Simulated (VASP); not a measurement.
# Y2H2C (P1) in VASP: single point with PBE

Aim: the single point of Y2H2C with PBE.

Everything below comes from runs of VASP 6.6.1. Logs are shortened: lines on timing, memory, paths and dates and some standing lists are left out, and cuts for length are marked.

## 1. The cell of the first run

The typed cell holds 5 atoms: a = 3.665 Å, b = 3.656 Å, c = 6.062 Å, α = 87.02°, β = 89.39°, γ = 61.09°.

## 2. Single point, PBE

INCAR reads:

```
ALGO = Normal
EDIFF = 1E-6
ENCUT = 600
GGA = PE
GGA_COMPAT = False
ISIF = 2
ISMEAR = 1
LASPH = True
LCHARG = False
LREAL = False
LWAVE = False
NBANDS = 22
NELM = 120
PREC = Accurate
SIGMA = 0.0414
```

KPOINTS reads:

```
Automatic mesh
0
Gamma
  6 6 3
  0 0.5 0.5
```

POSCAR reads:

```
Y2H2C
1.0
    1.8649400000      3.1549620000      0.0202150000
   -1.8550430000      3.1492480000      0.0955600000
   -0.1236090000      0.1096610000      6.0596010000
H Y C
2 2 1
Direct
    0.3487660000      0.3192190000      0.6175760000
    0.6626740000      0.6948160000      0.3972860000
    0.3101940000      0.3382230000      0.2155790000
    0.6538220000      0.6668290000      0.7863400000
    0.9895100000      0.9678130000      0.9999320000
```

Potentials or basis: VASP PAW PBE potentials, release 64 (H, Y_sv, C).

The run is started by

```bash
$ cat potpaw_PBE.64/H/POTCAR potpaw_PBE.64/Y_sv/POTCAR potpaw_PBE.64/C/POTCAR > POTCAR
$ mpirun -np 1 vasp_std > vasp.out
```

OUTCAR:

```text
EDIFF = 1E-6
   ENCUT = 600
   GGA = PE
   ISIF = 2
   ISMEAR = 1
   LASPH = True
   LREAL = False
   NELM = 120
   PREC = Accurate

 ion  position               nearest neighbor table
   1  0.349  0.319  0.618-   4 2.28   4 2.33   3 2.44   4 2.47
   2  0.663  0.695  0.397-   3 2.29   4 2.36   3 2.38   3 2.53
   3  0.310  0.338  0.216-   2 2.29   5 2.34   2 2.38   1 2.44   2 2.53   5 2.57   5 2.58   4 3.30
                             4 3.32   4 3.46   4 3.98   4 4.08   4 4.12
   4  0.654  0.667  0.786-   1 2.28   1 2.33   2 2.36   5 2.43   1 2.47   5 2.51   5 2.52   3 3.30
                             3 3.32   3 3.46   3 3.98   3 4.08   3 4.12
   5  0.990  0.968  1.000-   3 2.34   4 2.43   4 2.51   4 2.52   3 2.57   3 2.58

  LATTYP: Found a triclinic cell.
 ALAT       =     3.6562383964
 B/A-ratio  =     1.0023952269
 C/A-ratio  =     1.6579481251
 COS(alpha) =     0.0107103255
 COS(beta)  =     0.0520540937
 COS(gamma) =     0.4834401388

  Lattice vectors:

 A1 = (   1.8550430000,  -3.1492480000,  -0.0955600000)
 A2 = (  -1.8649400000,  -3.1549620000,  -0.0202150000)
 A3 = (   0.1236090000,  -0.1096610000,  -6.0596010000)

Analysis of symmetry for initial positions (statically):
=====================================================================
 Subroutine PRICEL returns:
 Original cell was already a primitive cell.

 Routine SETGRP: Setting up the symmetry group for a
 triclinic supercell.

 Subroutine GETGRP returns: Found  1 space group operations
 (whereof  1 operations were pure point group operations)
 out of a pool of  2 trial point group operations.

The static configuration has the point symmetry C_1 .

Analysis of symmetry for dynamics (positions and initial velocities):
=====================================================================
 Subroutine PRICEL returns:
 Original cell was already a primitive cell.

 Routine SETGRP: Setting up the symmetry group for a
 triclinic supercell.

 Subroutine GETGRP returns: Found  1 space group operations
 (whereof  1 operations were pure point group operations)
 out of a pool of  2 trial point group operations.

The dynamic configuration has the point symmetry C_1 .

 Subroutine INISYM returns: Found  1 space group operations
 (whereof  1 operations are pure point group operations),
 and found     1 'primitive' translations

[... 101 lines left out ...]
   LREAL  =      F    real-space projection
   EDIFFG = 0.1E-04   stopping-criterion for IOM
   NSW    =      0    number of steps for IOM
   IBRION =     -1    ionic relax: 0-MD 1-quasi-New 2-CG
   NFREE  =      0    steps in history (QN), initial steepest desc. (CG)
   ISIF   =      2    stress and relaxation
   ISYM   =      2    0-nonsym 1-usesym 2-fastsym
   POTIM  = 0.5000    time-step for ionic-motion
   TEBEG  =    0.0;   TEEND  =   0.0 temperature during run
   PSTRESS=    0.0 pullay stress
   NELECT =      28.0000    total number of electrons
   NUPDOWN=      -1.0000    fix difference up-down
   EMIN   =  10.00;   EMAX   =-10.00  energy-range for DOS
   EFERMI =   0.00;   METHOD = LEGACY
   ISMEAR =     1;   SIGMA  =   0.04  broadening in eV -4-tet -1-fermi 0-gaus
   EFERMI_NEDOS =   21; number of points for ismear=-14 and -15
   IALGO  =     38    algorithm
   IMIX   =      4    mixing-type and parameters
     AMIX     =   0.40;   BMIX     =  1.00
     AMIX_MAG =   1.60;   BMIX_MAG =  1.00
  volume/ion in A,a.u.               =      14.20        95.83
  Fermi-wavevector in a.u.,A,eV,Ry     =   1.200533  2.268678 19.609798  1.441279
  Thomas-Fermi vector in A             =   2.336366
   LORBIT       =      0    0 simple, 1 ext, 2 COOP (PROOUT), +10 PAW based schemes
   GGA     = PE    functional components
   LHFCALC =     F    Hartree Fock is set to
   AEXX    =    0.0000 exact exchange contribution
   IVDW    =     0    specifies the selected vdW correction
   LEPSILON=     F    determine dielectric tensor
   LRPA    =     F    only Hartree local field effects (RPA)
 non-spin polarized calculation
 Methfessel and Paxton  Order N= 1 SIGMA  =   0.04
  energy-cutoff  :      600.00
  volume of cell :       71.00
 maximum number of plane-waves:      2389
 NGX is ok and might be reduce to    30
   NGX = 15   NGY = 15   NGZ = 25

 number of electron      28.0000000 magnetization

 Free energy of the ion-electron system (eV)
  ---------------------------------------------------
  ext. energy  EPLUGINS =         0.00000000
  ---------------------------------------------------
  free energy    TOTEN  =       -31.38978130 eV

  energy without entropy =      -31.38945687  energy(sigma->0) =      -31.38967316

 E-fermi :   3.0923     XC(G=0): -10.0193

 val. band max:        3.0815390306   @ k =  -0.0000   0.0833   0.1667
 cond. band min:       3.1026136323   @ k =  -0.0000   0.4167   0.1667
 fundamental gap:      0.0210746017
 Fermi energy:         3.0923005311

 k-point     1 :      -0.0000    0.0833    0.1667
  band No.  band energies     occupation
      1     -38.6179      2.00000
      2     -38.4875      2.00000
      3     -18.9907      2.00000
      4     -18.5243      2.00000
      5     -18.4734      2.00000
      6     -18.3863      2.00000
[... 589 lines left out ...]
     21       8.9850      0.00000
     22       9.5710      0.00000

 [... further k-points ...]

------------------------ aborting loop because EDIFF is reached ----------------------------------------

  FORCE on cell =-STRESS in cart. coord.  units (eV):
  Direction    XX          YY          ZZ          XY          YZ          ZX
  --------------------------------------------------------------------------------------
  -------------------------------------------------------------------------------------
  Total       -0.5022171      0.5921882      1.1486975     -0.3069109     -1.3076367      1.9542854
  in kB      -11.3329209     13.3631888     25.9212558     -6.9256844    -29.5078433     44.0999762
  external PRESSURE =       9.3171746 kB  Pullay stress =       0.0000000 kB

 VOLUME and BASIS-vectors are now :
 -----------------------------------------------------------------------------
  energy-cutoff  :      600.00
  volume of cell :       71.00
      direct lattice vectors                 reciprocal lattice vectors
     1.864940000  3.154962000  0.020215000     0.268628520  0.158154365  0.002617588
    -1.855043000  3.149248000  0.095560000    -0.269232559  0.159200596 -0.008373103
    -0.123609000  0.109661000  6.059601000     0.003349649 -0.003038203  0.165150679

 POSITION                                       TOTAL-FORCE (eV/Angst)
 -----------------------------------------------------------------------------------
     -0.01808      2.17337      3.77982        -0.255160     -0.074421     -0.071335
     -0.10217      4.32243      2.48719         0.225110     -0.300332     -0.096045
     -0.07557      2.06744      1.34491         0.514327     -0.219752      1.363032
     -0.11486      4.24902      4.84185        -0.059336      0.054268     -1.214000
     -0.07356      6.27940      6.17168        -0.424940      0.540237      0.018348
 -----------------------------------------------------------------------------------
    total drift:                                0.000011     -0.000076     -0.000032

  FREE ENERGIE OF THE ION-ELECTRON SYSTEM (eV)
  ---------------------------------------------------
  free  energy   TOTEN  =       -31.3897813008 eV

  energy  without entropy=      -31.3894568747  energy(sigma->0) =      -31.38967316
```

Run time: 2.6 min. Hardware: 1 thread of Intel Xeon 8481C, shared host; peak memory 0.28 GiB.

Results:

```yaml
Free_energy: -31.3898 eV
Pressure: 0.9 GPa
Largest_force: 1.473 eV/Å
Band_gap_on_the_k_mesh: 0.02 eV (least direct gap 0.84 eV)
```

Forces on the atoms (eV/Å):
```
H   -0.255 -0.074 -0.071
H    0.225 -0.300 -0.096
Y    0.514 -0.220  1.363
Y   -0.059  0.054 -1.214
C   -0.425  0.540  0.018
```

Levels at points of the mesh, in eV from the valence-band top:
| k point | band 11 | band 12 | band 13 | band 14 | band 15 | band 16 | band 17 | band 18 |
| --- | --- | --- | --- | --- | --- | --- | --- | --- |
| (0.00, 0.08, 0.17) | -3.68 | -1.21 | -0.99 | 0.00 | 2.01 | 2.76 | 3.03 | 3.48 |

Caveat: a shifted mesh leaves out Γ, where band edges can lie; forces of over 1 eV/Å act on the atoms, so gaps and moduli don't describe the material at rest. A k mesh can miss the band edges.
